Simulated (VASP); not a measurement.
OSZICAR of a VASP run on MnAl₂ (atoms displaced from the space group 140 structure):

OSZICAR:
```
       N       E                     dE             d eps       ncg     rms          rms(c)
DAV:   1     0.227630568746E+03    0.22763E+03   -0.15546E+04  4480   0.101E+03
DAV:   2    -0.226638279513E+02   -0.25029E+03   -0.24181E+03  3927   0.310E+02
DAV:   3    -0.340969915097E+02   -0.11433E+02   -0.10986E+02  4695   0.744E+01
DAV:   4    -0.342920252848E+02   -0.19503E+00   -0.19398E+00  4377   0.925E+00
DAV:   5    -0.342953877080E+02   -0.33624E-02   -0.33618E-02  4508   0.137E+00    0.272E+01
DAV:   6    -0.427480850460E+02   -0.84527E+01   -0.90787E+01  4450   0.753E+01    0.327E+01
DAV:   7    -0.332940831548E+02    0.94540E+01   -0.67529E+01  4488   0.614E+01    0.766E+00
DAV:   8    -0.333222094766E+02   -0.28126E-01   -0.28382E+00  4268   0.141E+01    0.570E+00
DAV:   9    -0.333572111545E+02   -0.35002E-01   -0.20307E+00  5175   0.125E+01    0.572E+00
DAV:  10    -0.332213536380E+02    0.13586E+00   -0.66553E-01  5166   0.728E+00    0.184E+00
DAV:  11    -0.332234866497E+02   -0.21330E-02   -0.52255E-02  4269   0.173E+00    0.693E-01
DAV:  12    -0.332241898982E+02   -0.70325E-03   -0.58211E-03  4161   0.587E-01    0.313E-01
DAV:  13    -0.332244856967E+02   -0.29580E-03   -0.14753E-03  4457   0.257E-01    0.112E-01
DAV:  14    -0.332246036761E+02   -0.11798E-03   -0.18520E-04  4425   0.839E-02    0.747E-02
DAV:  15    -0.332246783188E+02   -0.74643E-04   -0.16400E-04  4638   0.823E-02    0.583E-02
DAV:  16    -0.332247504870E+02   -0.72168E-04   -0.31932E-04  4658   0.125E-01    0.367E-02
DAV:  17    -0.332247855621E+02   -0.35075E-04   -0.11394E-04  4880   0.723E-02    0.291E-02
DAV:  18    -0.332248148477E+02   -0.29286E-04   -0.23005E-04  4962   0.111E-01    0.235E-02
DAV:  19    -0.332248316152E+02   -0.16767E-04   -0.72425E-05  5261   0.592E-02    0.212E-02
DAV:  20    -0.332248395560E+02   -0.79408E-05   -0.18739E-05  4443   0.278E-02    0.209E-02
DAV:  21    -0.332248168971E+02    0.22659E-04   -0.17318E-04  5276   0.114E-01    0.210E-02
DAV:  22    -0.332247891902E+02    0.27707E-04   -0.29984E-04  5348   0.145E-01    0.225E-02
DAV:  23    -0.332248220300E+02   -0.32840E-04   -0.40744E-04  5294   0.192E-01    0.198E-02
DAV:  24    -0.332247524174E+02    0.69613E-04   -0.11079E-02  5316   0.922E-01    0.544E-02
DAV:  25    -0.332249873646E+02   -0.23495E-03   -0.45466E-03  5382   0.497E-01    0.565E-02
DAV:  26    -0.332249635764E+02    0.23788E-04   -0.33734E-03  5219   0.493E-01    0.378E-02
DAV:  27    -0.332250137032E+02   -0.50127E-04   -0.73681E-05  4400   0.769E-02    0.308E-02
DAV:  28    -0.332249378822E+02    0.75821E-04   -0.73334E-04  5300   0.220E-01    0.319E-02
DAV:  29    -0.332246874495E+02    0.25043E-03   -0.51946E-03  5318   0.555E-01    0.485E-02
DAV:  30    -0.332246342084E+02    0.53241E-04   -0.31607E-03  5363   0.435E-01    0.475E-02
DAV:  31    -0.332246861196E+02   -0.51911E-04   -0.67881E-04  6002   0.201E-01    0.396E-02
DAV:  32    -0.332247151732E+02   -0.29054E-04   -0.51614E-05  4594   0.512E-02    0.359E-02
DAV:  33    -0.332246950328E+02    0.20140E-04   -0.19047E-04  5349   0.118E-01    0.379E-02
DAV:  34    -0.332246759716E+02    0.19061E-04   -0.19686E-04  5374   0.120E-01    0.395E-02
DAV:  35    -0.332247126236E+02   -0.36652E-04   -0.90241E-04  5278   0.276E-01    0.349E-02
DAV:  36    -0.332243702909E+02    0.34233E-03   -0.26779E-02  5313   0.149E+00    0.827E-02
DAV:  37    -0.332245928491E+02   -0.22256E-03   -0.17382E-02  5370   0.100E+00    0.108E-01
DAV:  38    -0.332251454128E+02   -0.55256E-03   -0.10361E-03  4120   0.330E-01    0.631E-02
DAV:  39    -0.332251466004E+02   -0.11876E-05   -0.19598E-05  4367   0.360E-02    0.626E-02
DAV:  40    -0.332251707347E+02   -0.24134E-04   -0.20320E-04  5273   0.108E-01    0.688E-02
DAV:  41    -0.332251710457E+02   -0.31099E-06   -0.78255E-06  3691   0.193E-02
   1 F= -.33225171E+02 E0= -.33138365E+02  d E =-.173612E+00  mag=     0.6226
```

Which electronic solver shows in the log?

It is blocked Davidson (ALGO = Normal, or the opening steps of other solvers). The INCAR had ALGO = Normal.

How was spin treated?

Collinear spin (ISPIN = 2): the summary line carries one mag value, 0.62 μB in the cell.

Can the final energy be trusted as converged?

Not fully. The last step met the energy criterion, so VASP stopped and counted the run as converged. But the density residual rms(c) was 0.688E-02 at step 40, up from 0.209E-02 at step 20, so the density and the small moment may not have settled. The settings were EDIFF = 1E-6, NELM = 100 (PBE GGA, plane waves, VASP's PBE PAW potentials (set 64)).  The moments were started parallel, and other spin orders were not tried in this run.

The structure was generated: MnAl2 was put into an ordered model structure, which need not be its known phase. The cell was not relaxed at this level, atoms are displaced from their ideal sites. The k-mesh is coarse (spacing up to 0.43 per Å, 2π included), so the numbers may not be converged in it.
